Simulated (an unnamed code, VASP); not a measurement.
**ZrSi2P4 (ZrSi2P4 monolayer): VASP beside the unnamed code**

One calculation is typed for both programs; each brings its own data sets. How far apart do they land? The cell is taken from a series of runs on this material, whose earlier steps may have relaxed, scaled, displaced or heated it; both programs get it as it stands.

Program: the unnamed code. Level of theory: plane waves, with VASP 6.6.1 beside it; PBE with D3(BJ). Results are calculated unless marked as measured.

## (1) The starting structure

The cell holds 7 atoms: 4 P, 2 Si and 1 Zr. Its edges and angles: a = 3.578 Å, b = 3.578 Å, c = 27.555 Å, α = 90.0°, β = 90.0°, γ = 120.0°. Vacuum lies along c.

Structure file:

```cif
data_structure
_symmetry_space_group_name_H-M 'P 1'
_symmetry_Int_Tables_number 1
_cell_length_a 3.5781
_cell_length_b 3.5781
_cell_length_c 27.5555
_cell_angle_alpha 90.000
_cell_angle_beta 90.000
_cell_angle_gamma 120.000
_cell_volume 305.53
loop_
_atom_site_label
_atom_site_type_symbol
_atom_site_fract_x
_atom_site_fract_y
_atom_site_fract_z
_atom_site_occupancy
P1 P 0.00000 0.00000 0.32661 1
P2 P 0.33333 0.66667 0.44312 1
P3 P 0.33333 0.66667 0.55688 1
P4 P 0.00000 0.00000 0.67339 1
Si5 Si 0.33333 0.66667 0.36226 1
Si6 Si 0.33333 0.66667 0.63774 1
Zr7 Zr 0.00000 0.00000 0.50000 1
```

## (2) VASP: single point, PBE with D3(BJ)

A single point takes one fixed geometry, so differences don't come from the geometry; what else differs is listed under the comparison.

Lines of VASP's logs that name or quote its potential files are left out.

The input, INCAR:

```
SYSTEM = ZrSi2P4
PREC = Accurate
ENCUT = 400
EDIFF = 1E-06
NELM = 120
ISMEAR = -1
SIGMA = 0.02585
LREAL = .FALSE.
ALGO = Normal
GGA = PE
IVDW = 12
NBANDS = 27
LASPH = .TRUE.
LORBIT = 11
LWAVE = .FALSE.
LCHARG = .FALSE.
ISIF = 2
LDIPOL = .TRUE.
IDIPOL = 3
DIPOL = 0.5 0.5 0.5
LVHAR = .TRUE.
GGA_COMPAT = .FALSE.
NELMDL = -8
KPAR = 2
```

The input, POSCAR:

```
ZrSi2P4
1.0
    3.5781171241      0.0000000000      0.0000000000
   -1.7890585620      3.0987403272      0.0000000000
    0.0000000000      0.0000000000     27.5554591094
P Si Zr
4 2 1
Direct
    0.0000000000      0.0000000000      0.3266140464
    0.3333333333      0.6666666667      0.4431231026
    0.3333333333      0.6666666667      0.5568768974
    0.0000000000      0.0000000000      0.6733859536
    0.3333333333      0.6666666667      0.3622561863
    0.3333333333      0.6666666667      0.6377438137
    0.0000000000      0.0000000000      0.5000000000
```

The input, KPOINTS:

```
Automatic mesh
0
Gamma
18 18 1
0 0 0
```

PAW data sets: P, Si and Zr_sv (PBE family, release 64).

Command:

```console
$ mpirun -np 2 vasp_std
```

Numbers of over 12 decimals in the logs are rounded to 6 here.

The program printed:

```text
[banner, memory and clock lines left out]
running    2 mpi-ranks, on    1 nodes
 distrk:  each k-point on    1 cores,    2 groups
 distr:  one band on    1 cores,    1 groups

 POSCAR found type information on POSCAR P SiZr
 POSCAR found :  3 types and       7 ions
 LDA part: xc-table for (Slater+PW92), standard interpolation
 POSCAR, INCAR and KPOINTS ok, starting setup
 FFT: planning ... GRIDC
 FFT: planning ... GRID_SOFT
 FFT: planning ... GRID
 WAVECAR not read
 entering main loop
       N       E                     dE             d eps       ncg     rms          rms(c)
DAV:   1     0.248333799470E+03    0.24833E+03   -0.14554E+04  2190   0.962E+02
DAV:   2    -0.199368470052E+02   -0.26827E+03   -0.26336E+03  2638   0.241E+02
DAV:   3    -0.436499846018E+02   -0.23713E+02   -0.23484E+02  2912   0.668E+01
DAV:   4    -0.453094175128E+02   -0.16594E+01   -0.16543E+01  3404   0.148E+01
DAV:   5    -0.453949712307E+02   -0.85554E-01   -0.85542E-01  2849   0.223E+00
DAV:   6    -0.453963532147E+02   -0.13820E-02   -0.13819E-02  3036   0.386E-01
DAV:   7    -0.453963976268E+02   -0.44412E-04   -0.44412E-04  3100   0.542E-02
DAV:   8    -0.453963985925E+02   -0.96565E-06   -0.96573E-06  2708   0.952E-03    0.184E+01
DAV:   9    -0.436036736788E+02    0.17927E+01   -0.62019E+00  2313   0.107E+01    0.853E+00
DAV:  10    -0.434633185105E+02    0.14036E+00   -0.11099E+00  2851   0.508E+00    0.322E+00
DAV:  11    -0.434554618420E+02    0.78567E-02   -0.29517E-01  2659   0.274E+00    0.111E+00
DAV:  12    -0.434497733237E+02    0.56885E-02   -0.45305E-02  2814   0.931E-01    0.527E-01
DAV:  13    -0.434495617475E+02    0.21158E-03   -0.50349E-03  2596   0.350E-01    0.244E-01
DAV:  14    -0.434495805059E+02   -0.18758E-04   -0.84555E-04  2700   0.169E-01    0.536E-02
[...]
DAV:  18    -0.434497037342E+02   -0.49811E-04   -0.55413E-06  2064   0.825E-03    0.548E-03
DAV:  19    -0.434497713058E+02   -0.67572E-04   -0.10289E-05  2058   0.915E-03    0.387E-03
DAV:  20    -0.434497961125E+02   -0.24807E-04   -0.18691E-06  2024   0.428E-03    0.367E-03
DAV:  21    -0.434498146392E+02   -0.18527E-04   -0.10950E-06  1880   0.387E-03    0.110E-03
DAV:  22    -0.434498247586E+02   -0.10119E-04   -0.32788E-07  1629   0.200E-03    0.124E-03
DAV:  23    -0.434498269349E+02   -0.21763E-05   -0.42361E-08  1409   0.957E-04    0.583E-04
DAV:  24    -0.434498303462E+02   -0.34113E-05   -0.10982E-07  1533   0.855E-04    0.329E-04
DAV:  25    -0.434498307351E+02   -0.38885E-06   -0.24122E-08  1428   0.443E-04
   1 F= -.45757596E+02 E0= -.45756104E+02  d E =-.298311E-02
```

Hardware: 2 MPI ranks of Intel Xeon 6975P-C (Granite Rapids), shared host.

Parts of OUTCAR (step 2):

```text
ion  position               nearest neighbor table
   1  0.000  0.000  0.327-   5 2.29   5 2.29   5 2.29
   2  0.333  0.667  0.443-   5 2.23   7 2.59   7 2.59   7 2.59
   3  0.333  0.667  0.557-   6 2.23   7 2.59   7 2.59   7 2.59
   4  0.000  0.000  0.673-   6 2.29   6 2.29   6 2.29
   5  0.333  0.667  0.362-   2 2.23   1 2.29   1 2.29   1 2.29
   6  0.333  0.667  0.638-   3 2.23   4 2.29   4 2.29   4 2.29
   7  0.000  0.000  0.500-   2 2.59   3 2.59   2 2.59   3 2.59   2 2.59   3 2.59

  LATTYP: Found a hexagonal cell.
 ALAT       =     3.5781171241
 C/A-ratio  =     7.7011059598

 Subroutine GETGRP returns: Found 12 space group operations
 (whereof 12 operations were pure point group operations)

The static configuration has the point symmetry D_3h.

 Found     37 irreducible k-points:

   k-points           NKPTS =     37   k-points in BZ     NKDIM =     37   number of bands    NBANDS=     27

   dimension x,y,z NGX =    24 NGY =   24 NGZ =  180
   dimension x,y,z NGXF=    48 NGYF=   48 NGZF=  360

   ENCUT  =  400.0 eV  29.40 Ry    5.42 a.u.   5.84  5.84 44.94*2*pi/ulx,y,z

   NELECT =      40.0000    total number of electrons

 k-points in reciprocal lattice and weights: Automatic mesh
   0.00000000  0.00000000  0.00000000       0.003
   0.05555556 -0.00000000  0.00000000       0.019
   0.11111111 -0.00000000  0.00000000       0.019
   0.16666667  0.00000000  0.00000000       0.019
   0.22222222 -0.00000000  0.00000000       0.019
   0.27777778 -0.00000000  0.00000000       0.019
   0.33333333  0.00000000  0.00000000       0.019
   0.38888889 -0.00000000  0.00000000       0.019
   0.44444444 -0.00000000  0.00000000       0.019
[...]
0.33333333  0.27777778  0.00000000       0.037
   0.33333333  0.33333333  0.00000000       0.006

 dipolmoment           0.000000      0.000000     -0.000000 electrons x Angstroem

 average (electrostatic) potential at core
       1 -88.4551       2 -87.8095       3 -87.8095       4 -88.4551       5 -90.0397
       6 -90.0397       7 -83.4332

 E-fermi :  -0.2635

 k-point     1 :       0.0000    0.0000    0.0000
  band No.  band energies     occupation
    ...
     14      -1.4733      2.00000
     15      -1.4733      2.00000
     16      -1.2391      2.00000
     17      -1.2391      2.00000
     18      -1.1719      2.00000
     19      -0.2272      0.39366
     20      -0.2272      0.39366
     21       0.4430      0.00000
     22       2.3217      0.00000
     23       2.4554      0.00000
    ...

 k-point     2 :       0.0556   -0.0000    0.0000
  band No.  band energies     occupation
    ...
     16      -1.4352      2.00000
     17      -1.2523      2.00000
     18      -1.1853      2.00000
     19      -0.3068      1.68421
     20      -0.2894      1.46270
     21       0.4776      0.00000
     22       2.4829      0.00000
     23       2.5017      0.00000
     24       2.7224      0.00000
     25       2.7350      0.00000
    ...

 k-point     3 :       0.1111   -0.0000    0.0000
  band No.  band energies     occupation
    ...
     16      -1.7661      2.00000
     17      -1.2502      2.00000
     18      -1.2165      2.00000
     19      -0.5366      1.99995
     20      -0.4569      1.99887
     21       0.4803      0.00000
     22       2.2823      0.00000
     23       2.3415      0.00000
     24       2.8788      0.00000
     25       3.0379      0.00000
    ...

 Edisp (eV)   -2.30777

  Total      -0.07999    -0.07999    -0.20964    -0.00000    -0.00000    -0.00000
  in kB      -0.41947    -0.41947    -1.09935    -0.00000    -0.00000    -0.00000
  external pressure =       -0.65 kB  Pullay stress =        0.00 kB

  energy-cutoff  :      400.00
  volume of cell :      305.53
      direct lattice vectors                 reciprocal lattice vectors
     3.578117124  0.000000000  0.000000000     0.279476598  0.161355889  0.000000000
    -1.789058562  3.098740327  0.000000000     0.000000000  0.322711778  0.000000000
     0.000000000  0.000000000 27.555459109     0.000000000  0.000000000  0.036290450

 POSITION                                       TOTAL-FORCE (eV/Angst)
 -----------------------------------------------------------------------------------
      0.00000      0.00000      9.00000        -0.000000     -0.000000      0.022786
     -0.00000      2.06583     12.21046         0.000000     -0.000000     -0.010844
     -0.00000      2.06583     15.34500         0.000000      0.000000      0.010844
      0.00000      0.00000     18.55546        -0.000000     -0.000000     -0.022786
     -0.00000      2.06583      9.98214         0.000000      0.000000     -0.004054
     -0.00000      2.06583     17.57332         0.000000      0.000000      0.004054
      0.00000      0.00000     13.77773        -0.000000      0.000000      0.000000
 -----------------------------------------------------------------------------------
    total drift:                               -0.000000      0.000000     -0.000000

  FREE ENERGIE OF THE ION-ELECTRON SYSTEM (eV)
  ---------------------------------------------------
  free  energy   TOTEN  =       -45.7575958945 eV

  energy  without entropy=      -45.7546127889  energy(sigma->0) =      -45.75610434

 vacuum level on the upper side and lower side of the slab         5.266         5.266

 total charge
# of ion       s       p       d       tot
------------------------------------------
    1        1.061   1.459   0.000   2.520
    2        1.030   1.553   0.000   2.583
    3        1.030   1.553   0.000   2.583
    4        1.061   1.459   0.000   2.520
    5        0.739   0.868   0.000   1.607
    6        0.739   0.868   0.000   1.607
    7        2.175   6.013   1.672   9.859
--------------------------------------------------
tot          7.836  13.771   1.672  23.278

[... 3 further parts left out ...]
```

## (3) the unnamed code: single point, PBE with D3(BJ)

The unnamed code runs on its PAW soft_1 files.

The same cell, functional, mesh and smearing now go to the unnamed code, which takes its cutoff from its data sets.

The input, input.yaml:

```yaml
crystal:
  lattice:
    - [3.5781171241, 0.0, 0.0]
    - [-1.789058562, 3.0987403272, 0.0]
    - [0.0, 0.0, 27.5554591094]
  atoms:
    - { symbol: P, position: [0.0, 0.0, 0.3266140464] }
    - { symbol: Si, position: [0.3333333333, 0.6666666667, 0.3622561863] }
    - { symbol: P, position: [0.3333333333, 0.6666666667, 0.4431231026] }
    - { symbol: Zr, position: [0.0, 0.0, 0.5] }
    - { symbol: P, position: [0.3333333333, 0.6666666667, 0.5568768974] }
    - { symbol: Si, position: [0.3333333333, 0.6666666667, 0.6377438137] }
    - { symbol: P, position: [0.0, 0.0, 0.6733859536] }
kpoints:
  mp_grid: { grid: [18, 18, 1] }
  band_path:
    path: [[0, 0, 0], [0.5, 0, 0], [0.33333333, 0.33333333, 0], [0, 0, 0]]
    npoints: 16
hamiltonian:
  xc: pbe
  dispersion: d3bj
  pseudopotentials: { kind: paw, paw: { folder: soft_1 } }
scf:
  occupations: { method: fermi_dirac, width: 0.02585 }
  convergence: { dr2_threshold: 1.0e-10 }
efield:
  axis: 3
  dipole_correction: true
  ramp_position: 0.97
  ramp_width: 0.06
  amplitude: 0
output:
  dos: { projected: true, e_range: [-6, 5] }
  write_potential: true
  write_density: true
  volumetric_format: npy
  elf: true
```

Command:

```console
$ dft run input.yaml --threads 2 --pin off --max-ram 3072MiB --backend cpu --events-out ev --progress --plain --runs-dir out
```

The program printed:

```text
Engine: dft, aarch64-unknown-linux-gnu
Pseudopotentials: kind: paw
Pseudopotential: P, paw, valence charge 5, recommended cutoff 420 eV (normal), soft_1/P.paw
Pseudopotential: Si, paw, valence charge 4, recommended cutoff 420 eV (normal), soft_1/Si.paw
Pseudopotential: Zr, paw, valence charge 12, recommended cutoff 420 eV (normal), soft_1/Zr.paw
Functional definition: PBE
  parameter kappa = 0.804
  parameter beta = 0.066725
  exchange = pbe_x(kappa = kappa, mu = beta*pi^2/3)
  correlation = pbe_c(beta = beta)
Crystal: 7 atoms, lattice volume = 305.525 Å³
Basis set: ecut = 420 eV, 5883 PW (Γ)
Bands: 27, of which v1, the nominal top of the filled ones, is band 20 counted from 1 (19 counted from 0)
Symmetry: 6 space group operations
k-points: 37 of 324 (time reversal used)
Non-local potential: P, projectors of the file, l = 0: 2, l = 1: 2, l = 2: 1
Non-local potential: Si, projectors of the file, l = 0: 2, l = 1: 2, l = 2: 1
Non-local potential: Zr, projectors of the file, l = 0: 3, l = 1: 2, l = 2: 2, l = 3: 1
PAW form: soft (Blöchl's): semilocal exchange-correlation on the pseudo side does not see the compensation charge
PAW one-centre angular grid: P, 110 points (default); XC on 64 Gauss nodes
PAW one-centre angular grid: Si, 110 points (default); XC on 64 Gauss nodes
PAW one-centre angular grid: Zr, 590 points (default); XC on 64 Gauss nodes
Initial density: superposition of atomic densities (neutral atoms: chi_scale 0, normalization atom)
Initial wavefunctions: pseudopotential atomic-orbital guess
Functional: x = pbe(κ = 0.804, μ = 0.219515), c = pbe(β = 0.066725)
SCF iter   1: F=—  HF=-8484.344942 eV  |F-HF|=—  |Δ(HF+E_count)|=         —  Δρ=3.13e-2  dr2=5.96e0  ethr=3.10e-3  p=0.000 e·Å  D=2.29e-14 V/Å  ΔV_dip=-0.00 eV  dr2_dipole=4.03e-8  V_vac-E_F(+/−)=7.50/7.50 eV  ⟨swp⟩=10.5  Hψ=7145  notcnv=0
efield: sawtooth ramp at fractional position 0.9700 (set: `efield.ramp_position`, or a place that a band, a saddle search or an elastic batch's reference lends), width 0.0600; the density the first Hamiltonian is built on has a dipole p = 0.000 e·Å; the dipole correction subtracts the counter field D = 2.29e-14 V/Å, which shifts the + side's vacuum level by -0.00 eV against the − side's; the planar-averaged density in the ramp window peaks in size at 1.4e-7 e/Å³
preconditioner: auto → LDOS  [metal: Δε(μ)=0.045 eV  Ē_g=7.886 eV  σ=0.026 eV  W_gap=0.40  n_scr=16 (ndim 8)  ℏωp=12.0 eV  f_vac=0.508  D(μ)=1.16/eV (n_scr^D=6)  β→1.0]
SCF iter   2: F=—  HF=-8483.920156 eV  |F-HF|=—  |Δ(HF+E_count)|=   4.25e-1  Δρ=1.90e-2  dr2=3.19e0  ethr=3.10e-3  p=0.000 e·Å  D=9.44e-6 V/Å  ΔV_dip=-0.00 eV  dr2_dipole=4.57e-7  V_vac-E_F(+/−)=4.97/4.97 eV  ⟨swp⟩=5.2  Hψ=2973  notcnv=0  defer=60
SCF iter   3: F=—  HF=-8483.176428 eV  |F-HF|=—  |Δ(HF+E_count)|=   7.44e-1  Δρ=5.30e-3  dr2=3.93e-1  ethr=3.10e-3  p=-0.000 e·Å  D=-7.86e-6 V/Å  ΔV_dip=0.00 eV  dr2_dipole=1.38e-8  V_vac-E_F(+/−)=5.19/5.19 eV  ⟨swp⟩=4.0  Hψ=2619  notcnv=0  defer=56
SCF iter   4: F=—  HF=-8483.114190 eV  |F-HF|=—  |Δ(HF+E_count)|=   6.22e-2  Δρ=2.20e-3  dr2=1.39e-1  ethr=9.82e-4  p=0.000 e·Å  D=4.58e-6 V/Å  ΔV_dip=-0.00 eV  dr2_dipole=2.41e-9  V_vac-E_F(+/−)=5.93/5.93 eV  ⟨swp⟩=4.0  Hψ=1871  notcnv=0  defer=55
SCF iter   5: F=—  HF=-8483.095687 eV  |F-HF|=—  |Δ(HF+E_count)|=   1.85e-2  Δρ=6.40e-4  dr2=5.61e-3  ethr=3.47e-4  p=0.000 e·Å  D=4.08e-6 V/Å  ΔV_dip=-0.00 eV  dr2_dipole=5.61e-9  V_vac-E_F(+/−)=5.61/5.61 eV  ⟨swp⟩=3.1  Hψ=1594  notcnv=0  defer=56
SCF iter   6: F=—  HF=-8483.094648 eV  |F-HF|=—  |Δ(HF+E_count)|=   1.04e-3  Δρ=1.84e-4  dr2=1.20e-4  ethr=1.40e-5  p=-0.000 e·Å  D=-2.51e-7 V/Å  ΔV_dip=0.00 eV  dr2_dipole=8.32e-11  V_vac-E_F(+/−)=5.55/5.55 eV  ⟨swp⟩=2.8  Hψ=1865  notcnv=0  defer=57
SCF iter   7: F=—  HF=-8483.094742 eV  |F-HF|=—  |Δ(HF+E_count)|=   9.46e-5  Δρ=5.15e-5  dr2=6.97e-6  ethr=3.01e-7  p=0.000 e·Å  D=6.14e-6 V/Å  ΔV_dip=-0.00 eV  dr2_dipole=3.13e-9  V_vac-E_F(+/−)=5.54/5.54 eV  ⟨swp⟩=2.8  Hψ=1786  notcnv=0  defer=57
SCF iter   8: F=—  HF=-8483.094751 eV  |F-HF|=—  |Δ(HF+E_count)|=   9.09e-6  Δρ=1.19e-5  dr2=5.71e-7  ethr=1.74e-8  p=-0.000 e·Å  D=-1.16e-5 V/Å  ΔV_dip=0.00 eV  dr2_dipole=8.93e-9  V_vac-E_F(+/−)=5.54/5.54 eV  ⟨swp⟩=2.5  Hψ=1710  notcnv=0  defer=57
SCF iter   9: F=—  HF=-8483.094842 eV  |F-HF|=—  |Δ(HF+E_count)|=   9.10e-5  Δρ=3.40e-6  dr2=8.17e-8  ethr=1.43e-9  p=0.000 e·Å  D=1.90e-5 V/Å  ΔV_dip=-0.00 eV  dr2_dipole=2.41e-8  V_vac-E_F(+/−)=5.54/5.54 eV  ⟨swp⟩=2.5  Hψ=1669  notcnv=0  defer=57
SCF iter  10: F=—  HF=-8483.094842 eV  |F-HF|=—  |Δ(HF+E_count)|=   2.61e-8  Δρ=2.06e-6  dr2=6.92e-8  ethr=2.04e-10  p=-0.000 e·Å  D=-2.06e-5 V/Å  ΔV_dip=0.00 eV  dr2_dipole=2.74e-8  V_vac-E_F(+/−)=5.54/5.54 eV  ⟨swp⟩=2.5  Hψ=1621  notcnv=0  defer=57
SCF iter  11: F=—  HF=-8483.094842 eV  |F-HF|=—  |Δ(HF+E_count)|=   5.38e-9  Δρ=8.40e-7  dr2=8.82e-9  ethr=1.73e-10  p=-0.000 e·Å  D=-6.98e-6 V/Å  ΔV_dip=0.00 eV  dr2_dipole=3.24e-9  V_vac-E_F(+/−)=5.54/5.54 eV  ⟨swp⟩=2.0  Hψ=1129  notcnv=0  defer=57
SCF iter  12: F=—  HF=-8483.094842 eV  |F-HF|=—  |Δ(HF+E_count)|=  2.07e-10  Δρ=2.33e-7  dr2=5.75e-10  ethr=2.21e-11  p=-0.000 e·Å  D=-1.58e-6 V/Å  ΔV_dip=0.00 eV  dr2_dipole=1.86e-10  V_vac-E_F(+/−)=5.54/5.54 eV  ⟨swp⟩=2.1  Hψ=1406  notcnv=0  defer=57
SCF iter  13: F=-8483.094842 eV  HF=-8483.094842 eV  |F-HF|=1.27e-11  |Δ(HF+E_count)|=  4.55e-11  Δρ=6.19e-8  dr2=2.58e-11  ethr=1.00e-12  p=-0.000 e·Å  D=-4.22e-7 V/Å  ΔV_dip=0.00 eV  dr2_dipole=6.44e-12  V_vac-E_F(+/−)=5.54/5.54 eV  ⟨swp⟩=14.1  Hψ=4649  notcnv=0
SCF 1 converged in 13 iterations: F = -8483.094842 eV  dr2 = 2.58e-11
  greatest PAW one-centre occupation: 0.997 electrons in one spin orbital (limit 2), on the Zr atom at site 3 (counted from 0), in its partial waves of l = 0
NSCF: frozen V_eff on 49 k-points
efield: sawtooth ramp at fractional position 0.9700 (kept from the solve that this one continues, or follows in the run), width 0.0600; the density the first Hamiltonian is built on has a dipole p = -0.000 e·Å; the dipole correction subtracts the counter field D = -4.22e-7 V/Å, which shifts the + side's vacuum level by +0.00 eV against the − side's; the planar-averaged density in the ramp window peaks in size at 5.5e-8 e/Å³
WARN: The output density's exchange-correlation potential varies sharply where the density is thin. Do not read a vacuum level from v_tot or v_xc, or from such a field of the output density. On a cell that repeats whose density bears no net charge and no dipole along the vacuum's axis use v_es (v_loc + v_h of the components); under efield.dipole_correction with no amplitude use v_es + v_field, which holds any externa [...]
SCF converged after 13 iterations
Free energy (F): -8483.094842 eV
Harris-Foulkes:  -8483.094842 eV  (|F-HF|=1.27e-11)
Internal energy: -8483.091862 eV  (E = F + TS)
E sigma→0 (E₀):  -8483.093352 eV
Entropy (-TS):   -0.002980 eV (-0.426 meV/atom)
Fermi energy:    0.417512 eV
Dipole field:    D = 0.000002 V/Å  (p = 0.000004 e·Å, saw-weighted, corrected)
Work function:   Φ+ = 5.5401 eV   Φ− = 5.5402 eV
Levels:          The Fermi level and band energies are counted from a zero that moves with the ramp; work functions are not
--- Per-component energies (eV) ---
  E_band       = -397.904655
  E_kinetic    = 676.093073
  E_local      = -23862.038041  (includes V_loc(G=0)·N_el)
  E_nonlocal   = 248.755294
  E_hartree    = 11595.804452
  E_xc         = -560.464177
  E_vxc        = -523.958741  (∫ρ·V_xc dr)
  E_paw        = -6219.799305  (= ΣΔE_a)
  E_vpaw       = -128.365293  (= ΣTr[D̂ρ^β])
  E_aug_tail   = 0.000048  (compensation charges beyond the density's cutoff)
  E_efield     = 0.000000  (sawtooth field / dipole correction)
  E_vefield    = 0.000000  (∫n·V_field dr)
  E_ewald      = 9640.864831
  E_disp       = -2.308037  (pairwise vdW)
  E_smearing   = -0.002980  (= −TS)
  E_closure    = 0.000000  (closes the sum)
  Σ components = -8483.094842   (vs F -8483.094842, Δ=0.00e0)
--- Band table (eV; the first three rows and the last of 37) ---
  k-point 0: bands = [... 16 lower, -0.5648, -0.4896, 0.4536, 0.4536, 1.1199, 2.9784, 3.1148, 3.3179, ... 3 higher]
  k-point 1: bands = [... 16 lower, -0.5764, -0.5022, 0.3741, 0.3913, 1.1558, 3.1463, 3.1687, 3.3947, ... 3 higher]
  k-point 2: bands = [... 16 lower, -0.5664, -0.5380, 0.1446, 0.2238, 1.1599, 2.9510, 3.0094, 3.5530, ... 3 higher]
  k-point 36: bands = [... 16 lower, -2.0722, -1.9437, -0.7371, 0.0031, 1.7185, 2.6687, 2.6773, 3.2970, ... 3 higher]
```

Wall time 28 s (2 threads of Arm Neoverse V2, shared host); peak memory 0.67 GiB.

## (4) Differences

Known differences besides the potentials themselves: the cutoff is 420 eV in the unnamed code and 400 eV in VASP. Total energies have different zeros and are not compared.

Both answers:

```tsv
quantity	unnamed code	VASP	difference
work function, lower of the two faces (eV)	5.54	5.53	+0.01
work function, higher of the two faces (eV)	5.54	5.53	+0.01
```

Where the cell holds vacuum, a pressure given here is an average over it and none of the material.

## (5) Results

```json
{
 "difference in work function, higher of the two faces (single point, PBE with D3(BJ))": "0.011 eV"
}
```

In words: The difference in work function, higher of the two faces is 0.011 eV (single point, PBE with D3(BJ)). Such differences can come from data sets, numerical settings and the points named under the comparisons, not from the functional's error against experiment.

[Lines on the potential files, build, host, timing and source positions are cut from VASP's logs without a mark.]

[Logs are printed without paths, hosts, clocks, repeated set-up lines and the standing remarks that a program may print on its own settings, such as how far it seeks lower states.]

[Hosts, paths, dates, database ids (printed as entryN), source tags and the programs' standing remarks are cut or masked in the printed files.]

[VASP runs that did not converge can be left out without a line of their own.]
